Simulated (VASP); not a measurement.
Method: LDA (Ceperley-Alder, Perdew-Zunger) with spin-orbit coupling, VASP's LDA PAW potentials (set 64) (plane waves; VASP 6.6.1).

VASP ran on this input.

POSCAR:
```
TiN
1.0
  0.0000000000   2.0881107318   2.0881107318
  2.0881107318   0.0000000000   2.0881107318
  2.0881107318   2.0881107318   0.0000000000
Ti N
1 1
Cart
  0.0000000000   0.0000000000   0.0000000000
  2.0881107318   2.0881107318   2.0881107318
```

### INCAR
```
# general
SYSTEM     = TiN
PREC       = Accurate
ENCUT      = 520
LREAL      = .FALSE.
LASPH      = .TRUE.

# electronic loop
EDIFF      = 1E-6
NELM       = 100
ALGO       = Normal
LMAXMIX    = 4

# smearing
ISMEAR     = 0
SIGMA      = 0.05

# functional
GGA_COMPAT = .FALSE.

# spin
MAGMOM     = 0 0 0 0 0 0
LSORBIT    = .TRUE.

# output
LWAVE      = .FALSE.
LCHARG     = .FALSE.
```

KPOINTS:
```
K-points
0
G
  14 14 14
0 0 0
```

File KPOINTS_OPT:
```
k-points along high-symmetry lines
8
Line-mode
Reciprocal
  0.000000   0.000000   0.000000 ! GAMMA
  0.500000   0.000000   0.500000 ! X

  0.500000   0.000000   0.500000 ! X
  0.625000   0.250000   0.625000 ! U

  0.375000   0.375000   0.750000 ! K
  0.000000   0.000000   0.000000 ! GAMMA

  0.000000   0.000000   0.000000 ! GAMMA
  0.500000   0.500000   0.500000 ! L

  0.500000   0.500000   0.500000 ! L
  0.500000   0.250000   0.750000 ! W

  0.500000   0.250000   0.750000 ! W
  0.500000   0.000000   0.500000 ! X
```

POTCAR, in this order: Ti_sv N (LDA.64 set). Program: vasp_ncl.

The run wrote:

File OSZICAR:
```
       N       E                     dE             d eps       ncg     rms          rms(c)
DAV:   1     0.197049961937E+03    0.19705E+03   -0.86723E+03  5008   0.178E+03
DAV:   2    -0.280638735012E+01   -0.19986E+03   -0.19116E+03  5400   0.506E+02
DAV:   3    -0.255301330772E+02   -0.22724E+02   -0.22336E+02  7560   0.158E+02
DAV:   4    -0.267005690092E+02   -0.11704E+01   -0.11594E+01  6936   0.307E+01
DAV:   5    -0.267314127008E+02   -0.30844E-01   -0.30841E-01  6480   0.448E+00    0.192E+01
DAV:   6    -0.218990806004E+02    0.48323E+01   -0.29851E+01  6272   0.724E+01    0.621E+00
DAV:   7    -0.217107307733E+02    0.18835E+00   -0.40435E+00  6088   0.243E+01    0.546E+00
DAV:   8    -0.216739074808E+02    0.36823E-01   -0.38486E-01  5840   0.819E+00    0.107E+00
DAV:   9    -0.216741854932E+02   -0.27801E-03   -0.42940E-02  7312   0.276E+00    0.552E-01
DAV:  10    -0.216758768413E+02   -0.16913E-02   -0.14148E-02  5792   0.204E+00    0.261E-01
DAV:  11    -0.216753926478E+02    0.48419E-03   -0.17159E-03  5408   0.684E-01    0.573E-02
DAV:  12    -0.216753683645E+02    0.24283E-04   -0.47353E-04  6424   0.320E-01    0.527E-02
DAV:  13    -0.216753667257E+02    0.16388E-05   -0.12478E-04  5912   0.176E-01    0.257E-03
DAV:  14    -0.216753665847E+02    0.14099E-06   -0.35914E-06  6448   0.263E-02
   1 F= -.21675367E+02 E0= -.21674650E+02  d E =-.143405E-02  mag=     0.0000    -0.0000     0.0000
       N       E                     dE             ncg
```

**OUTCAR**
```
------------------------ aborting loop because EDIFF is reached ----------------------------------------
  FORCE on cell =-STRESS in cart. coord.  units (eV):
  Direction    XX          YY          ZZ          XY          YZ          ZX
  --------------------------------------------------------------------------------------
  Total       -0.0074196     -0.0074196     -0.0074196      0.0000000      0.0000000      0.0000000
  in kB       -0.6528327     -0.6528327     -0.6528327      0.0000000      0.0000000      0.0000000
  external PRESSURE =      -0.6528327 kB  Pullay stress =       0.0000000 kB
  volume of cell :       18.21
      direct lattice vectors                 reciprocal lattice vectors
     0.000000000  2.088110732  2.088110732    -0.239450903  0.239450903  0.239450903
     2.088110732  0.000000000  2.088110732     0.239450903 -0.239450903  0.239450903
     2.088110732  2.088110732  0.000000000     0.239450903  0.239450903 -0.239450903
 POSITION                                       TOTAL-FORCE (eV/Angst)
 -----------------------------------------------------------------------------------
      0.00000      0.00000      0.00000        -0.000000     -0.000000      0.000000
      2.08811      2.08811      2.08811         0.000000      0.000000     -0.000000
 -----------------------------------------------------------------------------------
    total drift:                                0.000000     -0.000000     -0.000000
  FREE ENERGIE OF THE ION-ELECTRON SYSTEM (eV)
  ---------------------------------------------------
  free  energy   TOTEN  =       -21.6753665847 eV

  energy  without entropy=      -21.6739325372  energy(sigma->0) =      -21.67464956

 Ion:    1  E_soc:     -0.0107708

 Ion:    2  E_soc:     -0.0000887
```
(Selected blocks of OUTCAR.)

The compound is TiN in the rock salt structure. It was relaxed first.
